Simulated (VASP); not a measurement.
Calculation: revPBE GGA, VASP's PBE PAW potentials (set 64) (plane waves; VASP).

A VASP calculation is set up with these files.

### POSCAR
```
Na2S
1
    0.0000000000     3.3335291572     3.3335291572
    3.3335291572     0.0000000000     3.3335291572
    3.3335291572     3.3335291572     0.0000000000
Na S
2 1
Direct
  0.2500000000   0.2500000000   0.2500000000
  0.7500000000   0.7500000000   0.7500000000
  0.0000000000   0.0000000000   0.0000000000
```

### INCAR
```
! general
SYSTEM  =  Na2S
PREC    =  Accurate
ENCUT   =  520
LREAL   =  F
LASPH   =  T
ICHARG  =  11

! electronic loop
EDIFF   =  1E-7
NELM    =  100
ALGO    =  Normal

! smearing
ISMEAR  =  0
SIGMA   =  0.05

! functional
GGA     =  RE

! output
LWAVE   =  F
LCHARG  =  F
LORBIT  =  11
```

**KPOINTS**
```
k-points along high-symmetry lines
15
Line-mode
Reciprocal
  0.000000   0.000000   0.000000 ! GAMMA
  0.500000   0.000000   0.500000 ! X

  0.500000   0.000000   0.500000 ! X
  0.625000   0.250000   0.625000 ! U

  0.375000   0.375000   0.750000 ! K
  0.000000   0.000000   0.000000 ! GAMMA

  0.000000   0.000000   0.000000 ! GAMMA
  0.500000   0.500000   0.500000 ! L

  0.500000   0.500000   0.500000 ! L
  0.500000   0.250000   0.750000 ! W

  0.500000   0.250000   0.750000 ! W
  0.500000   0.000000   0.500000 ! X
```

POTCAR, in this order: Na_pv S (PBE.64 set). Program: vasp_std. Read from the step before: CHGCAR.

What VASP printed:

**OUTCAR**
```
 ion  position               nearest neighbor table
   1  0.250  0.250  0.250-
   2  0.750  0.750  0.750-
   3  0.000  0.000  0.000-
  LATTYP: Found a face centered cubic cell.
 ALAT       =     6.6670583144
 Subroutine PRICEL returns:
 Original cell was already a primitive cell.
 Subroutine GETGRP returns: Found 48 space group operations
The static configuration has the point symmetry O_h .
The dynamic configuration has the point symmetry O_h .
 Subroutine INISYM returns: Found 48 space group operations
   k-points           NKPTS =     90   k-points in BZ     NKDIM =     90   number of bands    NBANDS=     14
   number of dos      NEDOS =    301   number of ions     NIONS =      3
   total plane-waves  NPLWV =  46656
   dimension x,y,z NGX =    36 NGY =   36 NGZ =   36
   dimension x,y,z NGXF=    72 NGYF=   72 NGZF=   72
   ions per type =               2   1
   PREC   = accura    normal or accurate (medium, high low for compatibility)
   ISTART =      0    job   : 0-new  1-cont  2-samecut
   ICHARG =     11    charge: 1-file 2-atom 10-const
   ISPIN  =      1    spin polarized calculation?
   LNONCOLLINEAR =      F non collinear calculations
   LSORBIT =      F    spin-orbit coupling
   INIWAV =      1    electr: 0-lowe 1-rand  2-diag
   ENCUT  =  520.0 eV  38.22 Ry    6.18 a.u.   8.77  8.77  8.77*2*pi/ulx,y,z
   NELM   =    100;   NELMIN=  2; NELMDL= -5     # of ELM steps
   EDIFF  = 0.1E-06   stopping-criterion for ELM
   LREAL  =      F    real-space projection
   NLSPLINE    = F    spline interpolate recip. space projectors
   LMAXMIX     =    2 max onsite mixed and CHGCAR
   VOSKOWN=      0    Vosko Wilk Nusair interpolation
   EDIFFG = 0.1E-05   stopping-criterion for IOM
   NSW    =      0    number of steps for IOM
   NBLOCK =      1;   KBLOCK =      1    inner block; outer block
   IBRION =     -1    ionic relax: 0-MD 1-quasi-New 2-CG
   NFREE  =      0    steps in history (QN), initial steepest desc. (CG)
   ISIF   =      2    stress and relaxation
   ISYM   =      2    0-nonsym 1-usesym 2-fastsym
   TEIN   =    0.0    initial temperature
   TEBEG  =    0.0;   TEEND  =   0.0 temperature during run
   SMASS  =  -3.00    Nose mass-parameter (am)
   PSTRESS=    0.0 pullay stress
   NELECT =      20.0000    total number of electrons
   EFERMI =   0.00;   METHOD = LEGACY
   ISMEAR =     0;   SIGMA  =   0.05  broadening in eV -4-tet -1-fermi 0-gaus
   IALGO  =     38    algorithm
   LDIAG  =      T    sub-space diagonalisation (order eigenvalues)
   IMIX   =      4    mixing-type and parameters
     AMIX     =   0.40;   BMIX     =  1.00
     AMIX_MAG =   1.60;   BMIX_MAG =  1.00
     AMIN     =   0.10
   GGA     = RE    functional components
   VOSKOWN =     0    Vosko Wilk Nusair interpolation
   LHFCALC =     F    Hartree Fock is set to
   LHFONE  =     F    Hartree Fock one center treatment
   AEXX    =    0.0000 exact exchange contribution
   IVDW    =     0    specifies the selected vdW correction
   LEPSILON=     F    determine dielectric tensor
   LRPA    =     F    only Hartree local field effects (RPA)
  energy-cutoff  :      520.00
  volume of cell :       74.09
      direct lattice vectors                 reciprocal lattice vectors
     0.000000000  3.333529157  3.333529157    -0.149991188  0.149991188  0.149991188
     3.333529157  0.000000000  3.333529157     0.149991188 -0.149991188  0.149991188
     3.333529157  3.333529157  0.000000000     0.149991188  0.149991188 -0.149991188
 k-point     1 :   0.0000 0.0000 0.0000  plane waves:    1989
 k-point     2 :   0.0357 0.0000 0.0357  plane waves:    1993
 k-point     3 :   0.0714 0.0000 0.0714  plane waves:    2009
 k-point     4 :   0.1071 0.0000 0.1071  plane waves:    2001
 k-point     5 :   0.1429 0.0000 0.1429  plane waves:    2009
 k-point     6 :   0.1786 0.0000 0.1786  plane waves:    2001
 k-point     7 :   0.2143 0.0000 0.2143  plane waves:    1992
 k-point     8 :   0.2500 0.0000 0.2500  plane waves:    1996
 k-point     9 :   0.2857 0.0000 0.2857  plane waves:    2008
...
```

File OSZICAR:
```
       N       E                     dE             d eps       ncg     rms          rms(c)
DAV:   1     0.142885634154E+03    0.14289E+03   -0.10612E+04  2520   0.146E+03
DAV:   2     0.185360550981E+01   -0.14103E+03   -0.13863E+03  2670   0.366E+02
DAV:   3    -0.898353182192E+01   -0.10837E+02   -0.10587E+02  3258   0.992E+01
DAV:   4    -0.918104332439E+01   -0.19751E+00   -0.19735E+00  2964   0.142E+01
DAV:   5    -0.918506800672E+01   -0.40247E-02   -0.40245E-02  3300   0.210E+00
DAV:   6    -0.918522044422E+01   -0.15244E-03   -0.15244E-03  3082   0.376E-01
DAV:   7    -0.918523005308E+01   -0.96089E-05   -0.96089E-05  3530   0.884E-02
DAV:   8    -0.918523048129E+01   -0.42821E-06   -0.42821E-06  3020   0.158E-02
DAV:   9    -0.918523050804E+01   -0.26752E-07   -0.26750E-07  2674   0.369E-03
   1 F= -.91852305E+01 E0= -.91852305E+01  d E =-.137480E-15
```

**OUTCAR**
```
 val. band max:        0.0767330592   @ k =   0.0000   0.0000   0.0000

 cond. band min:       2.5653116499   @ k =   0.0000   0.0000   0.0000



 k-point     1 :       0.0000    0.0000    0.0000
  band No.  band energies     occupation
      1     -22.3233      2.00000
      2     -22.3233      2.00000
      3     -22.3233      2.00000
      4     -22.2800      2.00000
      5     -22.2800      2.00000
      6     -22.2800      2.00000
      7      -9.9752      2.00000
      8       0.0767      2.00000
      9       0.0767      2.00000
     10       0.0767      2.00000
     11       2.5653      0.00000
     12       7.7427      0.00000
     13       7.7427      0.00000
     14       7.7427      0.00000

 k-point     2 :       0.0357    0.0000    0.0357
  band No.  band energies     occupation
      1     -22.3234      2.00000
      2     -22.3234      2.00000
      3     -22.3227      2.00000
      4     -22.2808      2.00000
      5     -22.2799      2.00000
      6     -22.2799      2.00000
      7      -9.9719      2.00000
      8       0.0404      2.00000
      9       0.0708      2.00000
     10       0.0708      2.00000
     11       2.6215      0.00000
     12       7.7107      0.00000
     13       7.7587      0.00000
     14       7.7587      0.00000

 k-point     3 :       0.0714    0.0000    0.0714
  band No.  band energies     occupation
      1     -22.3238      2.00000
      2     -22.3238      2.00000
      3     -22.3207      2.00000
      4     -22.2831      2.00000
      5     -22.2797      2.00000
      6     -22.2797      2.00000
      7      -9.9622      2.00000
      8      -0.0585      2.00000
      9       0.0534      2.00000
     10       0.0534      2.00000
     11       2.7788      0.00000
     12       7.6194      0.00000
     13       7.8064      0.00000
     14       7.8064      0.00000

 k-point     4 :       0.1071    0.0000    0.1071
  band No.  band energies     occupation
      1     -22.3243      2.00000
...
```

The density is held fixed in this step, so its total energy and stress have no physical meaning.

The compound is Na2S in the antifluorite structure. It was relaxed first, which changed the volume by +6 %.
